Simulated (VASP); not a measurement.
All values below come from PBE GGA, VASP's PBE PAW potentials (set 64) (plane waves; VASP).

VASP ran on this input.

**POSCAR**
```
W
1.0
 -1.6062620000   1.6082280000   1.5866090000
  1.6062620000  -1.6082280000   1.5866090000
  1.6062620000   1.6082280000  -1.5866090000
W
1
Direct
  0.0000000000   0.0000000000   0.0000000000
```

INCAR:
```
! general
SYSTEM =W
PREC   =Accurate
ENCUT  =400   ! plane-wave cut-off (eV)
LREAL  =.FALSE.
LASPH  =.TRUE.   ! aspherical one-centre terms

! electronic loop
EDIFF  =1E-6
NELM   =100
ALGO   =VeryFast
LMAXMIX=6   ! l cut-off of mixed one-centre charges

! smearing
ISMEAR =1   ! Methfessel-Paxton
SIGMA  =0.1   ! width (eV)

! functional
GGA    =PE   ! PBE

! ions
ISIF   =2   ! forces and stress, cell fixed

! output
LWAVE  =.FALSE.
LCHARG =.FALSE.
```

### KPOINTS
```
Automatic mesh
0
G
14 14 14
0 0 0
```

POTCAR, in this order: W_sv (PBE.64 set). Program: vasp_std.

The run wrote:

OSZICAR:
```
       N       E                     dE             d eps       ncg     rms          rms(c)
RMM:   1    -0.303222865920E+02   -0.30322E+02   -0.62456E+03  4708   0.106E+03
RMM:   2    -0.227412004862E+02    0.75811E+01   -0.10440E+03  4708   0.267E+02
RMM:   3    -0.113095056631E+02    0.11432E+02   -0.10975E+02  4708   0.952E+01
RMM:   4    -0.131005469569E+02   -0.17910E+01   -0.16720E+01  4708   0.406E+01
RMM:   5    -0.135287967315E+02   -0.42825E+00   -0.35720E+00  4708   0.184E+01
RMM:   6    -0.135883567651E+02   -0.59560E-01   -0.86201E-01  4708   0.913E+00
RMM:   7    -0.135931902450E+02   -0.48335E-02   -0.20070E-01  4708   0.450E+00
RMM:   8    -0.135933638271E+02   -0.17358E-03   -0.51096E-02  4708   0.221E+00
RMM:   9    -0.135931771885E+02    0.18664E-03   -0.13330E-02 13114   0.115E+00
RMM:  10    -0.135932701854E+02   -0.92997E-04   -0.82736E-04 12083   0.309E-01
RMM:  11    -0.135932785594E+02   -0.83739E-05   -0.80386E-05 11686   0.112E-01
RMM:  12    -0.135932806177E+02   -0.20583E-05   -0.20560E-05 11058   0.533E-02    0.197E+01
RMM:  13    -0.130812604576E+02    0.51202E+00   -0.60726E-01 18832   0.807E+00    0.764E+00
RMM:  14    -0.129477155401E+02    0.13354E+00   -0.32644E-01 18820   0.556E+00    0.734E-01
RMM:  15    -0.129431091923E+02    0.46063E-02   -0.25521E-03 14380   0.584E-01    0.114E-01
RMM:  16    -0.129431273035E+02   -0.18111E-04   -0.20404E-04 11761   0.189E-01    0.548E-02
RMM:  17    -0.129431293174E+02   -0.20140E-05   -0.30550E-05 11682   0.797E-02    0.167E-02
RMM:  18    -0.129431307028E+02   -0.13853E-05   -0.61982E-06 10990   0.350E-02    0.151E-03
RMM:  19    -0.129431305260E+02    0.17681E-06   -0.83286E-07  7002   0.131E-02
   1 F= -.12943131E+02 E0= -.12943047E+02  d E =-.249510E-03
```

**OUTCAR**
```
------------------------ aborting loop because EDIFF is reached ----------------------------------------
  FORCE on cell =-STRESS in cart. coord.  units (eV):
  Direction    XX          YY          ZZ          XY          YZ          ZX
  --------------------------------------------------------------------------------------
  Total       -0.5010090     -0.5301166     -0.1235549      0.0000000      0.0000000     -0.0000000
  in kB      -48.9623461    -51.8069548    -12.0747110      0.0000000      0.0000000     -0.0000000
  external PRESSURE =     -37.6146706 kB  Pullay stress =       0.0000000 kB
  volume of cell :       16.39
      direct lattice vectors                 reciprocal lattice vectors
    -1.606262000  1.608228000  1.586609000     0.000000000  0.310901191  0.315137504
     1.606262000 -1.608228000  1.586609000     0.311281721  0.000000000  0.315137504
     1.606262000  1.608228000 -1.586609000     0.311281721  0.310901191  0.000000000
 POSITION                                       TOTAL-FORCE (eV/Angst)
 -----------------------------------------------------------------------------------
      0.00000      0.00000      0.00000         0.000000     -0.000000      0.000000
 -----------------------------------------------------------------------------------
    total drift:                                0.000000     -0.000000      0.000000
  FREE ENERGIE OF THE ION-ELECTRON SYSTEM (eV)
  ---------------------------------------------------
  free  energy   TOTEN  =       -12.9431305260 eV

  energy  without entropy=      -12.9428810161  energy(sigma->0) =      -12.94304736
```
(Selected blocks of OUTCAR.)

The compound is W in the bcc structure. The cell was not relaxed at this level, and it is slightly strained, which makes the lattice body-centred orthorhombic (Immm) instead of cubic. The run is one of a series of settings (ALGO = VeryFast against the base run), some of them coarse on purpose.
